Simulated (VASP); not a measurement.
An input for the unnamed code (written as the equivalent of a VASP run, and not itself run):

Unnamed-code input:
```yaml
crystal:
  lattice:
    - [4.8617200, 0.0000000, 0.0000000]
    - [0.0000000, 4.8617200, 0.0000000]
    - [0.0000000, 0.0000000, 4.8617200]
  atoms:
    - { symbol: Rb, position: [0.0000000, 0.0000000, 0.0000000] }
    - { symbol: Pb, position: [0.5000000, 0.5000000, 0.5000000] }
    - { symbol: F, position: [0.0000000, 0.5000000, 0.5000000] }
    - { symbol: F, position: [0.5000000, 0.0000000, 0.5000000] }
    - { symbol: F, position: [0.5000000, 0.5000000, 0.0000000] }
kpoints:
  mp_grid: { grid: [4, 4, 4] }
hamiltonian:
  xc: pbesol
  pseudopotentials: { kind: paw }
magnetization: { noncollinear: true, spin_orbit: true }
scf:
  occupations: { method: gaussian, width: 0.01 }
  max_iter: 100
output: { forces: true, stress: true, eigenvalues: true }
```

### Question
Translate this input to VASP (INCAR, KPOINTS, POSCAR, choice of POTCAR).

### Answer
Several could match; the one computed here: 
### POSCAR
```
RbPbF3
1
    4.8617200000     0.0000000000     0.0000000000
    0.0000000000     4.8617200000     0.0000000000
    0.0000000000     0.0000000000     4.8617200000
Rb Pb F
1 1 3
Direct
  0.0000000000   0.0000000000   0.0000000000
  0.5000000000   0.5000000000   0.5000000000
  0.0000000000   0.5000000000   0.5000000000
  0.5000000000   0.0000000000   0.5000000000
  0.5000000000   0.5000000000   0.0000000000
```

**KPOINTS**
```
Automatic mesh
0
Gamma
4 4 4
0 0 0
```

### INCAR
```
# general
SYSTEM       =RbPbF3
PREC         =Accurate
ENCUT        =400   # plane-wave cut-off (eV)
LREAL        =.FALSE.
LASPH        =.TRUE.   # aspherical one-centre terms

# electronic loop
EDIFF        =1E-6
NELM         =100
ALGO         =Normal
LMAXMIX      =4

# smearing
ISMEAR       =0   # Gaussian
SIGMA        =0.01   # width (eV)

# functional
GGA          =PS   # PBEsol
GGA_COMPAT   =.FALSE.

# spin
MAGMOM       =15*0.0
LSORBIT      =.TRUE.
LNONCOLLINEAR=.TRUE.

# ions
ISIF         =2   # forces and stress, cell fixed

# output
LWAVE        =.FALSE.
LCHARG       =.FALSE.
LORBIT       =11   # lm-projected
```

POTCAR, in this order: Rb_sv Pb_d F (PBE.64 set). Program: vasp_ncl.

The two are equivalent in intent, not identical: each code has its own PAW files, so the cut-off isn't converted (ENCUT is set for VASP's; basis.ecutwfc is left out, and the unnamed code then takes the one that its files recommend); the unnamed code stops its SCF on the density residual and VASP on the energy change (EDIFF).

The structure comes from a computed database's RbPbF3 entry (Pm-3m); how it stands against other phases isn't given here. The cell was not relaxed at this level. The run is one of a series of settings (GGA_COMPAT = .FALSE., LNONCOLLINEAR = .TRUE., LSORBIT = .TRUE., MAGMOM = 0.0 0.0 0.0 0.0 0.0 0.0 0.0 0.0 0.0 0.0 0.0 0.0 0.0 0.0 0.0, program vasp_ncl against the base run), some of them coarse on purpose.
